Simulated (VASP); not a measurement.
Method: PBE GGA, VASP's PBE PAW potentials (set 64) (plane waves; VASP).

A VASP calculation is set up with these files.

**INCAR**
```
# general
SYSTEM  = RuSe
PREC    = Accurate
ENCUT   = 400
LREAL   = .False.
LASPH   = .True.
ICHARG  = 11

# electronic loop
EDIFF   = 1E-7
NELM    = 100
ALGO    = Normal
LMAXMIX = 4

# smearing
ISMEAR  = 0
SIGMA   = 0.05

# functional
GGA     = PE

# output
LWAVE   = .False.
LCHARG  = .False.
LORBIT  = 11
```

File KPOINTS:
```
k-points along high-symmetry lines
10
Line-mode
Reciprocal
  0.000000   0.000000   0.000000 ! GAMMA
  0.500000   0.000000   0.000000 ! M

  0.500000   0.000000   0.000000 ! M
  0.333333   0.333333   0.000000 ! K

  0.333333   0.333333   0.000000 ! K
  0.000000   0.000000   0.000000 ! GAMMA

  0.000000   0.000000   0.000000 ! GAMMA
  0.000000   0.000000   0.500000 ! A

  0.000000   0.000000   0.500000 ! A
  0.500000   0.000000   0.500000 ! L

  0.500000   0.000000   0.500000 ! L
  0.333333   0.333333   0.500000 ! H

  0.333333   0.333333   0.500000 ! H
  0.000000   0.000000   0.500000 ! A

  0.500000   0.000000   0.500000 ! L
  0.500000   0.000000   0.000000 ! M

  0.333333   0.333333   0.500000 ! H
  0.333333   0.333333   0.000000 ! K
```

File POSCAR:
```
RuSe
1
    3.7410417143     0.0000000000     0.0000000000
   -1.8705208572     3.2398372644     0.0000000000
    0.0000000000     0.0000000000     6.8344311884
Ru Se
2 2
Direct
  0.3333330000   0.6666670000   0.0082449618
  0.6666670000   0.3333330000   0.5082449618
  0.3333330000   0.6666670000   0.3667550382
  0.6666670000   0.3333330000   0.8667550382
```

POTCAR, in this order: Ru_pv Se (PBE.64 set). Program: vasp_std. Read from the step before: CHGCAR.

Output

**OSZICAR**
```
       N       E                     dE             d eps       ncg     rms          rms(c)
DAV:   1     0.288951643718E+03    0.28895E+03   -0.20819E+04  5112   0.131E+03
DAV:   2    -0.140494507233E+02   -0.30300E+03   -0.29878E+03  5320   0.369E+02
DAV:   3    -0.243904306269E+02   -0.10341E+02   -0.10233E+02  4944   0.660E+01
DAV:   4    -0.245613752962E+02   -0.17094E+00   -0.17063E+00  5048   0.796E+00
DAV:   5    -0.245651474921E+02   -0.37722E-02   -0.37713E-02  5760   0.108E+00
DAV:   6    -0.245652486186E+02   -0.10113E-03   -0.10113E-03  5304   0.139E-01
DAV:   7    -0.245652502597E+02   -0.16411E-05   -0.16414E-05  5888   0.163E-02
DAV:   8    -0.245652502793E+02   -0.19620E-07   -0.19351E-07  3664   0.151E-03
   1 F= -.24565250E+02 E0= -.24560850E+02  d E =-.880154E-02
```

**OUTCAR**
```
 val. band max:        6.3152037964   @ k =   0.5000   0.0000   0.1111

 cond. band min:       6.3304626918   @ k =   0.4444   0.0000   0.0000



 k-point     1 :       0.0000    0.0000    0.0000
  band No.  band energies     occupation
      1     -36.1049      2.00000
      2     -36.1049      2.00000
      3     -36.1024      2.00000
      4     -36.1024      2.00000
      5     -36.0986      2.00000
      6     -36.0785      2.00000
      7      -8.6031      2.00000
      8      -7.9739      2.00000
      9       0.2899      2.00000
     10       0.9258      2.00000
     11       1.4057      2.00000
     12       1.4057      2.00000
     13       1.7659      2.00000
     14       1.7659      2.00000
     15       4.5126      2.00000
     16       4.5126      2.00000
     17       4.9823      2.00000
     18       4.9823      2.00000
     19       4.9920      2.00000
     20       8.0731      0.00000
     21       8.0731      0.00000
     22       8.1292      0.00000
     23       9.6341      0.00000
     24       9.8537      0.00000

 k-point     2 :       0.0556    0.0000    0.0000
  band No.  band energies     occupation
      1     -36.1062      2.00000
      2     -36.1052      2.00000
      3     -36.1035      2.00000
      4     -36.1027      2.00000
      5     -36.0982      2.00000
      6     -36.0785      2.00000
      7      -8.5826      2.00000
      8      -7.9615      2.00000
      9       0.3218      2.00000
     10       0.9425      2.00000
     11       1.3623      2.00000
     12       1.4152      2.00000
     13       1.7360      2.00000
     14       1.7825      2.00000
     15       4.4749      2.00000
     16       4.5083      2.00000
     17       4.8834      2.00000
     18       4.9894      2.00000
     19       5.0709      2.00000
     20       7.9495      0.00000
     21       8.0267      0.00000
     22       8.2217      0.00000
     23       9.4726      0.00000
     24       9.8483      0.00000

...
```

The density is held fixed in this step, so its total energy and stress have no physical meaning. The two band edges printed are no gap: they are only the nearest levels below and above the Fermi level among the k-points sampled. Band 22 is empty at Γ and almost full at M, so this cell is a metal in this run, which was done without spin polarization.

The structure was generated: RuSe was put into the wurtzite type (P6_3mc), which need not be its known phase. It was relaxed first, which changed the volume by -29 %.
